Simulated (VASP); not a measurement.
A convergence study with VASP on Pd (space group Fm-3m): a few settings are varied, all else stays as given below, so the limit is that of these other settings.

```yaml
crystal:
  lattice:
    - [0.00000, 1.95084, 1.95084]
    - [1.95084, 0.00000, 1.95084]
    - [1.95084, 1.95084, 0.00000]
  atoms:
    - { symbol: Pd, position: [0.00000, 0.00000, 0.00000] }
```

All values below come from PBE GGA, VASP's PBE PAW potentials (set 64) (plane waves; VASP 6.6.1). The last row used: 300 eV cut-off, 14×14×14 Γ-centred mesh, Fermi-Dirac smearing of 0.10 eV, potentials Pd.

```tsv
setting	E (eV/atom)	pressure (GPa)	irreducible k-points
NBANDS = 5	(withheld)	(withheld)	104
NBANDS = 6	-5.2101	5.83	104
NBANDS = 7	-5.2101	5.83	104
NBANDS = 8	-5.2101	5.83	104
NBANDS = 9	-5.2101	5.83	104
NBANDS = 11	-5.2101	5.82	104
NBANDS = 15	-5.2101	5.82	104
NBANDS = 21	-5.2101	5.87	104
NBANDS = 37	-5.2101	5.83	104
```

### Question
Some entries are withheld; supply them.

### Answer

- NBANDS = 5, E (eV/atom): -4.9102
- NBANDS = 5, pressure (GPa): 11.13

VASP warned of too few bands at NBANDS = 5; NBANDS = 6.

Left out are rungs that failed or repeat a setting and relaxations that didn't move; long series are thinned to 24 rows.

The structure is a typed Pd crystal (space group no. 225). The cell was not relaxed at this level.
